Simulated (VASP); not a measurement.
**Initial- and final-state core-level shifts of Cr2Ru3**

Aim: how the core levels of Cr2Ru3 differ from atom to atom, with and without the screening of the hole.

Main program and level: VASP 6.6.1; PBEsol, spin-polarised from a ferromagnetic start; plane waves and PAW (Cr_pv, Ru_pv), in the first sound run; inputs show where later runs differ.

### 1. Starting point

The cell holds 20 atoms: 8 Cr and 12 Ru. Cell: a = 5.440 Å, b = 5.440 Å, c = 22.560 Å, α = 90.0°, β = 90.0°, γ = 60.0°. It derives from Ru. Overlayer: added Cr, how one layer, both faces. Regions: layer 1, 4 atoms (4 Cr); layer 2, 4 atoms (4 Ru); layer 3, 4 atoms (4 Ru); other layers, 8 atoms (4 Ru and 4 Cr). Vacuum lies along c.

### 2. Relaxation

The free atoms are relaxed first inside the given cell, which is kept (ISIF = 0), since core levels depend on the positions.

File INCAR:

```
SYSTEM = Cr2Ru3
PREC = Normal
ENCUT = 330
EDIFF = 1E-05
NELM = 100
ISMEAR = 0
SIGMA = 0.1
LREAL = Auto
ALGO = Fast
GGA = PS
NBANDS = 194
ISPIN = 2
MAGMOM = 3 3 3 3 3 3 3 3 1 1 1 1 1 1 1 1 1 1 1 1
LASPH = .TRUE.
LMAXMIX = 4
LORBIT = 11
LWAVE = .FALSE.
LCHARG = .FALSE.
KPAR = 2
NCORE = 4
IBRION = 2
NSW = 50
ISIF = 0
EDIFFG = -0.05
```

File POSCAR:

```
Cr2Ru3
1.0
    5.4400000000      0.0000000000      0.0000000000
    2.7200000000      4.7111781966      0.0000000000
    0.0000000000      0.0000000000     22.5600000000
Cr Ru
8 12
Selective dynamics
Direct
    0.0000000000      0.0000000000      0.6897163120  T T T
    0.5000000000      0.0000000000      0.6897163120  T T T
    0.0000000000      0.5000000000      0.6897163120  T T T
    0.5000000000      0.5000000000      0.6897163120  T T T
    0.0000000000      0.0000000000      0.3102836880  T T T
    0.5000000000      0.0000000000      0.3102836880  T T T
    0.0000000000      0.5000000000      0.3102836880  T T T
    0.5000000000      0.5000000000      0.3102836880  T T T
    0.8333333330      0.3333333330      0.5948581560  T T T
    0.3333333330      0.3333333330      0.5948581560  T T T
    0.8333333330      0.8333333330      0.5948581560  T T T
    0.3333333330      0.8333333330      0.5948581560  T T T
    0.0000000000      0.0000000000      0.5000000000  F F F
    0.5000000000      0.0000000000      0.5000000000  F F F
    0.0000000000      0.5000000000      0.5000000000  F F F
    0.5000000000      0.5000000000      0.5000000000  F F F
    0.8333333330      0.3333333330      0.4051418440  T T T
    0.3333333330      0.3333333330      0.4051418440  T T T
    0.8333333330      0.8333333330      0.4051418440  T T T
    0.3333333330      0.8333333330      0.4051418440  T T T
```

File KPOINTS:

```
Automatic mesh
0
Gamma
4 4 1
0 0 0
```

Potentials, in the order of the species: Cr_pv and Ru_pv (PBE family, release 64).

Command:

```sh
$ mpirun -np 8 vasp_std
```

Output:

```text
[banner, memory and clock lines left out]
running    8 mpi-ranks, on    1 nodes
 distrk:  each k-point on    4 cores,    2 groups
 distr:  one band on    4 cores,    1 groups

 POSCAR found type information on POSCAR CrRu
 POSCAR found :  2 types and      20 ions
|                                                                             |
|               ----> ADVICE to this user running VASP <----                  |
|                                                                             |
|     You enforced a specific xc type in the INCAR file but a different       |
|     [... a line on the potential file left out ...]
|     I HOPE YOU KNOW WHAT YOU ARE DOING!                                     |
|                                                                             |

 LDA part: xc-table for (Slater+PW92), standard interpolation
 POSCAR, INCAR and KPOINTS ok, starting setup
 FFT: planning ... GRIDC
 FFT: planning ... GRID_SOFT
 FFT: planning ... GRID
 WAVECAR not read
 entering main loop
       N       E                     dE             d eps       ncg     rms          rms(c)
DAV:   1     0.255902458347E+04    0.25590E+04   -0.13151E+05  3736   0.101E+03
DAV:   2    -0.103765609856E+03   -0.26628E+04   -0.25312E+04  3312   0.376E+02
DAV:   3    -0.209068669475E+03   -0.10530E+03   -0.10026E+03  3372   0.863E+01
DAV:   4    -0.211285967800E+03   -0.22173E+01   -0.22120E+01  3600   0.112E+01
DAV:   5    -0.211395247286E+03   -0.10928E+00   -0.10924E+00  4448   0.192E+00    0.641E+01
RMM:   6    -0.438551373291E+03   -0.22716E+03   -0.38224E+02  3114   0.445E+01    0.144E+02
RMM:   7    -0.184762692965E+03    0.25379E+03   -0.73331E+01  3113   0.205E+01    0.426E+01
RMM:   8    -0.186672774475E+03   -0.19101E+01   -0.16422E+01  3113   0.952E+00    0.342E+01
RMM:   9    -0.178978926747E+03    0.76938E+01   -0.12769E+01  3113   0.753E+00    0.163E+01
RMM:  10    -0.182782132711E+03   -0.38032E+01   -0.40493E+00  3115   0.448E+00    0.125E+01
RMM:  11    -0.181725093786E+03    0.10570E+01   -0.93311E-01  3112   0.229E+00    0.103E+01
RMM:  12    -0.185226483980E+03   -0.35014E+01   -0.12753E+00  3180   0.171E+00    0.672E+00
RMM:  13    -0.186769440974E+03   -0.15430E+01   -0.73960E+00  3529   0.297E+00    0.681E+00
RMM:  14    -0.186737234995E+03    0.32206E-01   -0.43057E-01  3149   0.898E-01    0.633E+00
RMM:  15    -0.186797964238E+03   -0.60729E-01   -0.64229E-02  3118   0.483E-01    0.592E+00
RMM:  16    -0.187512440515E+03   -0.71448E+00   -0.45937E-01  3550   0.118E+00    0.377E+00
RMM:  17    -0.187845398653E+03   -0.33296E+00   -0.61821E-02  3137   0.489E-01    0.332E+00
RMM:  18    -0.187926264578E+03   -0.80866E-01   -0.15267E-02  3113   0.275E-01    0.291E+00
RMM:  19    -0.188078065801E+03   -0.15180E+00   -0.13702E-02  3156   0.177E-01    0.233E+00
RMM:  20    -0.188610638360E+03   -0.53257E+00   -0.48159E-02  3474   0.359E-01    0.176E+00
RMM:  21    -0.188530068510E+03    0.80570E-01   -0.16615E-02  3391   0.246E-01    0.107E+00
RMM:  22    -0.188423753901E+03    0.10631E+00   -0.31155E-03  3328   0.115E-01    0.897E-01
RMM:  23    -0.188330709429E+03    0.93044E-01   -0.23977E-03  3411   0.103E-01    0.699E-01
RMM:  24    -0.188335337110E+03   -0.46277E-02   -0.23168E-03  3368   0.103E-01    0.537E-01
RMM:  25    -0.188447516083E+03   -0.11218E+00   -0.25804E-03  3395   0.873E-02    0.419E-01
RMM:  26    -0.188652073770E+03   -0.20456E+00   -0.78008E-03  3781   0.133E-01    0.269E-01
RMM:  27    -0.188741590633E+03   -0.89517E-01   -0.41975E-03  3557   0.942E-02    0.213E-01
RMM:  28    -0.188755695084E+03   -0.14104E-01   -0.11325E-03  3368   0.628E-02    0.152E-01
RMM:  29    -0.188759686843E+03   -0.39918E-02   -0.72105E-04  3301   0.507E-02    0.104E-01
RMM:  30    -0.188761577893E+03   -0.18910E-02   -0.62290E-04  3262   0.469E-02    0.833E-02
RMM:  31    -0.188762361145E+03   -0.78325E-03   -0.30797E-04  3151   0.341E-02    0.742E-02
RMM:  32    -0.188762640784E+03   -0.27964E-03   -0.16875E-04  3067   0.236E-02    0.738E-02
RMM:  33    -0.188762641058E+03   -0.27368E-06   -0.47563E-05  2575   0.107E-02
   1 F= -.18876264E+03 E0= -.18868159E+03  d E =-.188763E+03  mag=    17.4153
 curvature:   0.00 expect dE= 0.000E+00 dE for cont linesearch  0.000E+00
 trial: gam= 0.00000 g(F)=  0.358E+00 g(S)=  0.000E+00 ort = 0.000E+00 (trialstep = 0.100E+01)
 search vector abs. value=  0.358E+00
 bond charge predicted
       N       E                     dE             d eps       ncg     rms          rms(c)
DAV:   1    -0.187547895537E+03    0.12147E+01   -0.96777E+01  4284   0.730E+01    0.407E+00
RMM:   2    -0.189414340407E+03   -0.18664E+01   -0.13276E+01  3132   0.108E+01    0.878E+00
RMM:   3    -0.189252405875E+03    0.16193E+00   -0.24741E+00  3164   0.399E+00    0.631E+00
RMM:   4    -0.188885777786E+03    0.36663E+00   -0.40329E-01  3263   0.164E+00    0.152E+00
RMM:   5    -0.188823841759E+03    0.61936E-01   -0.10462E-01  3283   0.730E-01    0.168E+00
RMM:   6    -0.188760865784E+03    0.62976E-01   -0.31150E-02  3288   0.370E-01    0.126E+00
RMM:   7    -0.188585221629E+03    0.17564E+00   -0.37539E-02  3363   0.325E-01    0.107E+00
RMM:   8    -0.188420861936E+03    0.16436E+00   -0.34830E-02  3465   0.260E-01    0.106E+00
RMM:   9    -0.188576310017E+03   -0.15545E+00   -0.32221E-02  3397   0.225E-01    0.941E-01
RMM:  10    -0.188879708570E+03   -0.30340E+00   -0.17161E-01  3863   0.452E-01    0.881E-01
RMM:  11    -0.188920443612E+03   -0.40735E-01   -0.98656E-03  3318   0.127E-01    0.902E-01
RMM:  12    -0.188900933428E+03    0.19510E-01   -0.36121E-03  3123   0.864E-02    0.892E-01
RMM:  13    -0.188862779903E+03    0.38154E-01   -0.93267E-03  3597   0.125E-01    0.905E-01
RMM:  14    -0.188783448996E+03    0.79331E-01   -0.16613E-02  4089   0.194E-01    0.948E-01
RMM:  15    -0.188847296545E+03   -0.63848E-01   -0.84915E-03  3570   0.150E-01    0.955E-01
RMM:  16    -0.188959454557E+03   -0.11216E+00   -0.16426E-01  4945   0.611E-01    0.137E+00
RMM:  17    -0.188993058868E+03   -0.33604E-01   -0.10846E-01  4969   0.739E-01    0.102E+00
RMM:  18    -0.189058094718E+03   -0.65036E-01   -0.17333E-01  5226   0.869E-01    0.226E+00
RMM:  19    -0.189060561747E+03   -0.24670E-02   -0.15268E-02  4248   0.246E-01    0.193E+00
RMM:  20    -0.189076615641E+03   -0.16054E-01   -0.29739E-03  3740   0.123E-01    0.213E+00
RMM:  21    -0.189066813004E+03    0.98026E-02   -0.84198E-02  4948   0.560E-01    0.131E+00
RMM:  22    -0.188986283011E+03    0.80530E-01   -0.16493E-01  5209   0.817E-01    0.180E+00
RMM:  23    -0.188882261812E+03    0.10402E+00   -0.39473E-02  4913   0.407E-01    0.291E+00
RMM:  24    -0.188994750721E+03   -0.11249E+00   -0.29316E-02  4601   0.348E-01    0.172E+00
RMM:  25    -0.189036502146E+03   -0.41751E-01   -0.98956E-03  4257   0.194E-01    0.122E+00
RMM:  26    -0.189059972263E+03   -0.23470E-01   -0.10316E-02  4320   0.195E-01    0.100E+00
RMM:  27    -0.189073995969E+03   -0.14024E-01   -0.50283E-03  4147   0.146E-01    0.101E+00
RMM:  28    -0.189084237316E+03   -0.10241E-01   -0.29025E-03  3992   0.112E-01    0.106E+00
RMM:  29    -0.189086380014E+03   -0.21427E-02   -0.28961E-04  3166   0.334E-02    0.107E+00
RMM:  30    -0.189079908655E+03    0.64714E-02   -0.13334E-03  3513   0.762E-02    0.102E+00
[...]
RMM:  89    -0.189141413054E+03   -0.23492E-02   -0.81108E-05  2775   0.187E-02    0.148E+00
RMM:  90    -0.189142635860E+03   -0.12228E-02   -0.31502E-05  2289   0.115E-02    0.150E+00
RMM:  91    -0.189143346529E+03   -0.71067E-03   -0.11609E-05  2016   0.618E-03    0.151E+00
RMM:  92    -0.189135385852E+03    0.79607E-02   -0.58416E-04  3430   0.512E-02    0.142E+00
RMM:  93    -0.189132458594E+03    0.29273E-02   -0.91188E-05  2815   0.198E-02    0.139E+00
RMM:  94    -0.189124268087E+03    0.81905E-02   -0.69603E-04  3584   0.541E-02    0.131E+00
RMM:  95    -0.189118385644E+03    0.58824E-02   -0.37836E-04  3392   0.393E-02    0.127E+00
RMM:  96    -0.189108075608E+03    0.10310E-01   -0.13357E-03  4076   0.746E-02    0.119E+00
RMM:  97    -0.189104341441E+03    0.37342E-02   -0.20476E-04  3202   0.280E-02    0.118E+00
RMM:  98    -0.189092611104E+03    0.11730E-01   -0.23561E-03  4470   0.102E-01    0.111E+00
RMM:  99    -0.189070938056E+03    0.21673E-01   -0.86617E-03  4911   0.197E-01    0.108E+00
RMM: 100    -0.189062927322E+03    0.80107E-02   -0.15660E-03  4419   0.808E-02
|                                                                             |
|           W    W    AA    RRRRR   N    N  II  N    N   GGGG   !!!           |
|           W    W   A  A   R    R  NN   N  II  NN   N  G    G  !!!           |
|           W    W  A    A  R    R  N N  N  II  N N  N  G       !!!           |
|           W WW W  AAAAAA  RRRRR   N  N N  II  N  N N  G  GGG   !            |
|           WW  WW  A    A  R   R   N   NN  II  N   NN  G    G                |
|           W    W  A    A  R    R  N    N  II  N    N   GGGG   !!!           |
|                                                                             |
|     The electronic self-consistency was not achieved in the given           |
|     number of steps (NELM). The forces and other quantities evaluated       |
|     might not be reliable so examine the results carefully. If you find     |
|     spurious results, we suggest increasing NELM, if you were close to      |
|     convergence or switching to a different ALGO or adjusting the           |
|     density mixing parameters otherwise.                                    |
|                                                                             |

   2 F= -.18906293E+03 E0= -.18897750E+03  d E =-.300286E+00  mag=    17.6962
[...]
|     The electronic self-consistency was not achieved in the given           |
[... from here on, the cycles between the ionic steps are left out ...]
   3 F= -.18925130E+03 E0= -.18915520E+03  d E =-.488658E+00  mag=    13.2215
   4 F= -.19031506E+03 E0= -.19026598E+03  d E =-.155242E+01  mag=     0.0284
   5 F= -.19033362E+03 E0= -.19028440E+03  d E =-.157097E+01  mag=     0.0179
   6 F= -.19041211E+03 E0= -.19036260E+03  d E =-.784892E-01  mag=     0.0082
   7 F= -.19047877E+03 E0= -.19042676E+03  d E =-.145157E+00  mag=     0.0040
   8 F= -.19041828E+03 E0= -.19035191E+03  d E =-.846631E-01  mag=     0.0009
   9 F= -.19048831E+03 E0= -.19043371E+03  d E =-.154694E+00  mag=     0.0005
  10 F= -.19051358E+03 E0= -.19046368E+03  d E =-.252743E-01  mag=     0.0003
 trial-energy change:   -0.025274  1 .order   -0.022151   -0.067724    0.023421
 step:   1.1926(harm=  1.1383)  dis= 0.02225  next Energy=  -190.516144 (dE=-0.278E-01)
 bond charge predicted
       N       E                     dE             d eps       ncg     rms          rms(c)
DAV:   1    -0.190493599267E+03    0.19985E-01   -0.22774E+00  3704   0.874E+00    0.476E-01
RMM:   2    -0.190541749265E+03   -0.48150E-01   -0.21635E-01  3118   0.165E+00    0.174E+00
RMM:   3    -0.190515966445E+03    0.25783E-01   -0.41560E-02  3129   0.613E-01    0.288E-01
RMM:   4    -0.190516495046E+03   -0.52860E-03   -0.86867E-03  3367   0.227E-01    0.196E-01
RMM:   5    -0.190516365294E+03    0.12975E-03   -0.11454E-03  3195   0.892E-02    0.158E-01
RMM:   6    -0.190516253852E+03    0.11144E-03   -0.35031E-04  3150   0.530E-02    0.771E-02
RMM:   7    -0.190516232472E+03    0.21379E-04   -0.14943E-04  3214   0.350E-02    0.161E-02
RMM:   8    -0.190516237256E+03   -0.47836E-05   -0.49328E-05  2487   0.158E-02
  11 F= -.19051624E+03 E0= -.19046549E+03  d E =-.279272E-01  mag=     0.0002
 curvature:  -0.79 expect dE=-0.304E-03 dE for cont linesearch -0.191E-05
 trial: gam= 0.06548 g(F)=  0.383E-03 g(S)=  0.000E+00 ort =-0.389E-03 (trialstep = 0.146E+01)
 search vector abs. value=  0.601E-03
 reached required accuracy - stopping structural energy minimisation
```

It took 19 min on 8 MPI ranks of AMD EPYC 7R43, shared host; peak memory 1.6 GiB.

The logs omit lines about the potential files and the build; timing stands in the text.

[end of part 1 of 5]

[Lines on the potential files, build, host, timing and source positions are cut from VASP's logs without a mark.]

[Logs are printed without paths, hosts, clocks, repeated set-up lines and the standing remarks that a program may print on its own settings, such as how far it seeks lower states.]

[Hosts, paths, dates, database ids (printed as entryN), source tags and the programs' standing remarks are cut or masked in the printed files.]
